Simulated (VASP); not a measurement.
All values below come from PBE GGA, VASP's PBE PAW potentials (set 64) (plane waves; VASP).

The input files of a VASP run:

POSCAR:
```
PbS
4.2002140
  0.0000000000   0.7071068284   0.7071068284
  0.7071068284   0.0000000000   0.7071068284
  0.7071068284   0.7071068284   0.0000000000
Pb S
1 1
direct
  0.0000000000   0.0000000000   0.0000000000
  0.5000000000   0.5000000000   0.5000000000
```

File KPOINTS:
```
Automatic mesh
0
Gamma
7 7 7
0 0 0
```

INCAR:
```
SYSTEM = PbS
PREC = Accurate
ENCUT = 300
EDIFF = 1E-6
NELM = 100
ALGO = Normal
LREAL = .FALSE.
LASPH = .TRUE.
ISMEAR = -1
SIGMA = 0.05
GGA = PE
LMAXMIX = 4
LWAVE = .FALSE.
LCHARG = .FALSE.
ISIF = 2
```

POTCAR, in this order: Pb_d S (PBE.64 set). Program: vasp_std.

Output of the run:

OSZICAR:
```
       N       E                     dE             d eps       ncg     rms          rms(c)
DAV:   1     0.131705000002E+03    0.13171E+03   -0.72733E+03   560   0.980E+02
DAV:   2    -0.243075490694E-01   -0.13173E+03   -0.12898E+03   638   0.301E+02
DAV:   3    -0.907470363380E+01   -0.90504E+01   -0.90023E+01   686   0.849E+01
DAV:   4    -0.923593551100E+01   -0.16123E+00   -0.16118E+00   658   0.143E+01
DAV:   5    -0.924271745240E+01   -0.67819E-02   -0.67814E-02   740   0.252E+00    0.465E+00
DAV:   6    -0.875311951291E+01    0.48960E+00   -0.14953E+00   808   0.921E+00    0.330E+00
DAV:   7    -0.875368437547E+01   -0.56486E-03   -0.15139E-01   614   0.222E+00    0.189E+00
DAV:   8    -0.875710112171E+01   -0.34167E-02   -0.16975E-02   608   0.167E+00    0.253E-01
DAV:   9    -0.875666681340E+01    0.43431E-03   -0.32947E-03   872   0.595E-01    0.857E-02
DAV:  10    -0.875685758825E+01   -0.19077E-03   -0.35792E-04   578   0.140E-01    0.468E-02
DAV:  11    -0.875686767257E+01   -0.10084E-04   -0.77187E-05   696   0.109E-01    0.160E-02
DAV:  12    -0.875686851149E+01   -0.83892E-06   -0.47247E-06   704   0.223E-02
   1 F= -.87568685E+01 E0= -.87568668E+01  d E =-.342486E-05
```

File OUTCAR:
```
------------------------ aborting loop because EDIFF is reached ----------------------------------------
  FORCE on cell =-STRESS in cart. coord.  units (eV):
  Direction    XX          YY          ZZ          XY          YZ          ZX
  --------------------------------------------------------------------------------------
  Total        0.4469194      0.4469194      0.4469194      0.0000000     -0.0000000      0.0000000
  in kB       13.6659681     13.6659681     13.6659681      0.0000000     -0.0000000      0.0000000
  external PRESSURE =      13.6659681 kB  Pullay stress =       0.0000000 kB
  volume of cell :       52.40
      direct lattice vectors                 reciprocal lattice vectors
     0.000000000  2.970000000  2.970000000    -0.168350168  0.168350168  0.168350168
     2.970000000  0.000000000  2.970000000     0.168350168 -0.168350168  0.168350168
     2.970000000  2.970000000  0.000000000     0.168350168  0.168350168 -0.168350168
  FREE ENERGIE OF THE ION-ELECTRON SYSTEM (eV)
  ---------------------------------------------------
  free  energy   TOTEN  =        -8.7568685115 eV

  energy  without entropy=       -8.7568650866  energy(sigma->0) =       -8.75686680
```
(Selected blocks of OUTCAR.)

**OUTCAR**
```
 val. band max:        5.5054238736   @ k =   0.4286   0.0000   0.0000

 cond. band min:       6.4648603145   @ k =   0.4286   0.0000   0.0000


 Fermi energy:         5.9857216656

 k-point     1 :       0.0000    0.0000    0.0000
  band No.  band energies     occupation
      1     -11.0358      2.00000
      2     -11.0358      2.00000
      3     -11.0358      2.00000
      4     -11.0199      2.00000
      5     -11.0199      2.00000
      6      -7.7955      2.00000
      7      -0.2831      2.00000
      8       3.6130      2.00000
      9       3.6130      2.00000
     10       3.6130      2.00000
     11      10.9640      0.00000
     12      10.9640      0.00000
     13      10.9640      0.00000
     14      12.5159      0.00000

 k-point     2 :       0.1429    0.0000    0.0000
  band No.  band energies     occupation
      1     -11.0346      2.00000
      2     -11.0331      2.00000
      3     -11.0331      2.00000
      4     -11.0201      2.00000
      5     -11.0201      2.00000
      6      -7.6237      2.00000
      7      -0.8488      2.00000
      8       3.6671      2.00000
      9       3.6671      2.00000
     10       4.0330      2.00000
     11       9.5028      0.00000
     12      10.0168      0.00000
     13      10.0168      0.00000
     14      12.4553      0.00000

 k-point     3 :       0.2857    0.0000    0.0000
  band No.  band energies     occupation
      1     -11.0418      2.00000
      2     -11.0418      2.00000
      3     -11.0337      2.00000
      4     -11.0047      2.00000
      5     -11.0047      2.00000
      6      -7.1620      2.00000
      7      -1.9802      2.00000
      8       3.8158      2.00000
      9       3.8158      2.00000
     10       4.7898      2.00000
     11       7.7217      0.00000
     12       8.6841      0.00000
     13       8.6842      0.00000
     14      12.8176      0.00000

 k-point     4 :       0.4286    0.0000    0.0000
  band No.  band energies     occupation
...
```

At this cut-off the stress carries a Pulay error, which pulls relaxed volumes low. Unless said otherwise, spin-orbit coupling is left out, though it shifts the bands of the heavy elements here.

The structure is a typed PbS crystal (Fm-3m). The cell was not relaxed at this level. The band edges printed are those on the 7×7×7 mesh, which misses the L point (0.5, 0, 0), where PbS has its direct gap. The true PBE gap is therefore clearly smaller than these edges suggest.
